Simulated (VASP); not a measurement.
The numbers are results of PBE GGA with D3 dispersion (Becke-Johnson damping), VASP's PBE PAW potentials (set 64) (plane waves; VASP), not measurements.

The input files of a VASP run:

File POSCAR:
```
C, 3 layers
1
    2.4600000000     0.0000000000     0.0000000000
   -1.2300000000     2.1304220000     0.0000000000
    0.0000000000     0.0000000000    22.7100000000
C
6
Direct
  0.0000000000   0.0000000000   0.3522680000
  0.6666670000   0.3333330000   0.3522680000
  0.0000000000   0.0000000000   0.6477320000
  0.0000000000   0.0000000000   0.5000000000
  0.6666670000   0.3333330000   0.6477320000
  0.3333330000   0.6666670000   0.5000000000
```

KPOINTS:
```
Automatic mesh
0
Gamma
12 12 1
0 0 0
```

### INCAR
```
! general
SYSTEM   =  C, 3 layers
PREC     =  Normal
ENCUT    =  500
LREAL    =  .FALSE.   ! projection in real space or not
LASPH    =  .TRUE.   ! aspherical one-centre terms
SYMPREC  =  1E-4

! electronic loop
EDIFF    =  1E-5   ! SCF stop (eV)
NELM     =  100
NELMIN   =  4
ALGO     =  Normal

! smearing
ISMEAR   =  1
SIGMA    =  0.1   ! width (eV)

! functional
GGA      =  PE
IVDW     =  12

! ions
IBRION   =  2   ! conjugate gradients
NSW      =  60
ISIF     =  4   ! ions and shape, fixed volume
EDIFFG   =  -0.03   ! ionic stop

! output
LWAVE    =  .TRUE.
LCHARG   =  .FALSE.
```

POTCAR, in this order: C (PBE.64 set). Program: vasp_std.

Output of the run:

OUTCAR:
```
 ion  position               nearest neighbor table
   1  0.000  0.000  0.352-   2 1.42   2 1.42   2 1.42
   2  0.667  0.333  0.352-   1 1.42   1 1.42   1 1.42
   3  0.000  0.000  0.648-   5 1.42   5 1.42   5 1.42
   4  0.000  0.000  0.500-   6 1.42   6 1.42   6 1.42
   5  0.667  0.333  0.648-   3 1.42   3 1.42   3 1.42
   6  0.333  0.667  0.500-   4 1.42   4 1.42   4 1.42
  LATTYP: Found a hexagonal cell.
 ALAT       =     2.4600000000
 C/A-ratio  =     9.2317073171
 Subroutine PRICEL returns:
 Original cell was already a primitive cell.
 Subroutine GETGRP returns: Found 12 space group operations
The static configuration has the point symmetry D_3h.
The dynamic configuration has the point symmetry D_3h.
 Subroutine INISYM returns: Found 12 space group operations
 Subroutine IBZKPT returns following result:
 Found     19 irreducible k-points:

 Following reciprocal coordinates:
            Coordinates               Weight
  0.000000  0.000000  0.000000      1.000000
  0.083333  0.000000  0.000000      6.000000
  0.166667  0.000000  0.000000      6.000000
  0.250000  0.000000  0.000000      6.000000
  0.333333  0.000000  0.000000      6.000000
  0.416667  0.000000  0.000000      6.000000
  0.500000  0.000000  0.000000      3.000000
  0.083333  0.083333  0.000000      6.000000
  0.166667  0.083333  0.000000     12.000000
  0.250000  0.083333  0.000000     12.000000
  0.333333  0.083333  0.000000     12.000000
  0.416667  0.083333  0.000000     12.000000
  0.166667  0.166667  0.000000      6.000000
  0.250000  0.166667  0.000000     12.000000
  0.333333  0.166667  0.000000     12.000000
  0.416667  0.166667  0.000000      6.000000
  0.250000  0.250000  0.000000      6.000000
  0.333333  0.250000  0.000000     12.000000
  0.333333  0.333333  0.000000      2.000000
...
```

File OSZICAR:
```
       N       E                     dE             d eps       ncg     rms          rms(c)
DAV:   1     0.171251597472E+03    0.17125E+03   -0.10876E+04   608   0.120E+03
DAV:   2    -0.442695037816E+02   -0.21552E+03   -0.20775E+03   880   0.271E+02
DAV:   3    -0.587307227893E+02   -0.14461E+02   -0.14438E+02   712   0.866E+01
DAV:   4    -0.589874264644E+02   -0.25670E+00   -0.25648E+00   912   0.134E+01
DAV:   5    -0.589931301335E+02   -0.57037E-02   -0.57031E-02   920   0.167E+00    0.110E+01
DAV:   6    -0.562267999335E+02    0.27663E+01   -0.27645E+00   792   0.105E+01    0.648E+00
DAV:   7    -0.552901096796E+02    0.93669E+00   -0.34486E+00   792   0.116E+01    0.167E+00
DAV:   8    -0.552851420533E+02    0.49676E-02   -0.11053E-01   840   0.214E+00    0.128E-01
DAV:   9    -0.552839233261E+02    0.12187E-02   -0.44212E-03   904   0.432E-01    0.877E-02
DAV:  10    -0.552824078271E+02    0.15155E-02   -0.16666E-03   896   0.212E-01    0.508E-02
DAV:  11    -0.552822020384E+02    0.20579E-03   -0.70422E-04   816   0.128E-01    0.280E-02
DAV:  12    -0.552826112630E+02   -0.40922E-03   -0.26322E-04   840   0.903E-02    0.155E-02
DAV:  13    -0.552827797756E+02   -0.16851E-03   -0.45998E-05   648   0.436E-02    0.795E-03
DAV:  14    -0.552828715713E+02   -0.91796E-04   -0.21305E-05   656   0.272E-02    0.533E-03
DAV:  15    -0.552830357837E+02   -0.16421E-03   -0.12693E-05   696   0.176E-02    0.327E-03
DAV:  16    -0.552831321624E+02   -0.96379E-04   -0.81824E-06   696   0.118E-02    0.273E-03
DAV:  17    -0.552831871386E+02   -0.54976E-04   -0.36986E-06   624   0.862E-03    0.158E-03
DAV:  18    -0.552832259851E+02   -0.38847E-04   -0.13264E-06   680   0.568E-03    0.796E-04
DAV:  19    -0.552832315807E+02   -0.55956E-05   -0.10019E-07   656   0.215E-03
   1 F= -.56073476E+02 E0= -.56072961E+02  d E =-.560735E+02
       N       E                     dE             d eps       ncg     rms          rms(c)
DAV:   1    -0.552938470229E+02   -0.10621E-01   -0.50932E-01   776   0.544E+00    0.417E-01
DAV:   2    -0.552860970384E+02    0.77500E-02   -0.93263E-03   720   0.650E-01    0.239E-01
DAV:   3    -0.552823328529E+02    0.37642E-02   -0.10103E-02   744   0.605E-01    0.631E-02
DAV:   4    -0.552824323052E+02   -0.99452E-04   -0.28144E-04   784   0.121E-01    0.219E-02
DAV:   5    -0.552824282944E+02    0.40108E-05   -0.44190E-05   848   0.520E-02
   2 F= -.56076153E+02 E0= -.56075638E+02  d E =-.267636E-02
```

OUTCAR:
```
------------------------ aborting loop because EDIFF is reached ----------------------------------------
 Edisp (eV)   -0.79372
  FORCE on cell =-STRESS in cart. coord.  units (eV):
  Direction    XX          YY          ZZ          XY          YZ          ZX
  --------------------------------------------------------------------------------------
  Total      -0.15829    -0.15829    -0.01693    -0.00000    -0.00000     0.00000
  in kB      -2.13082    -2.13082    -0.22787    -0.00000    -0.00000     0.00000
  external pressure =       -1.50 kB  Pullay stress =        0.00 kB
  volume of cell :      119.02
      direct lattice vectors                 reciprocal lattice vectors
     2.467631028  0.000000000 -0.000000000     0.405246971  0.233969503  0.000000000
    -1.233815514  2.137030653  0.000000000     0.000000000  0.467939006  0.000000000
     0.000000000  0.000000000 22.569758154     0.000000000 -0.000000000  0.044307076
 POSITION                                       TOTAL-FORCE (eV/Angst)
 -----------------------------------------------------------------------------------
      1.23382      2.13703      7.95087         0.000000     -0.000000     -0.013448
      1.23382      0.71234      7.94990         0.000000     -0.000000     -0.002552
      0.00000      0.00000     14.61888         0.000000     -0.000000      0.013448
     -1.23382      2.13703     11.28488        -0.000000     -0.000000      0.000000
      1.23382      0.71234     14.61986         0.000000     -0.000000      0.002552
     -0.00000      1.42469     11.28488        -0.000000      0.000000      0.000000
 -----------------------------------------------------------------------------------
    total drift:                               -0.000232      0.000134      0.000000
  FREE ENERGIE OF THE ION-ELECTRON SYSTEM (eV)
  ---------------------------------------------------
  free  energy   TOTEN  =       -56.0761526451 eV

  energy  without entropy=      -56.0746096108  energy(sigma->0) =      -56.07563830

 reached required accuracy - stopping structural energy minimisation
```
(Selected blocks of OUTCAR.)

File CONTCAR:
```
C, 3 layers
   1.00000000000000
     2.4676310281221481    0.0000000000000000   -0.0000000000000000
    -1.2338155140610740    2.1370306533168377    0.0000000000000000
     0.0000000000000000    0.0000000000000000   22.5697581544547887
  C
     6
Direct
     1.0000000000000000    1.0000000000000000    0.3522799959437473
     0.6666669999999968    0.3333330000000032    0.3522368367781538
     0.0000000000000000    0.0000000000000000    0.6477200040562526
     0.0000000000000000    1.0000000000000000    0.5000000000000000
     0.6666669999999968    0.3333330000000032    0.6477631632218462
     0.3333330000000032    0.6666669999999968    0.5000000000000000
```

The cell is a sheet with vacuum, built from C (graphite). The layer spacing is not relaxed: at fixed volume, the growth in plane shortened c and drew the layers together with it, and the loose force stop ended the run while the forces still pushed the outer layers outward.
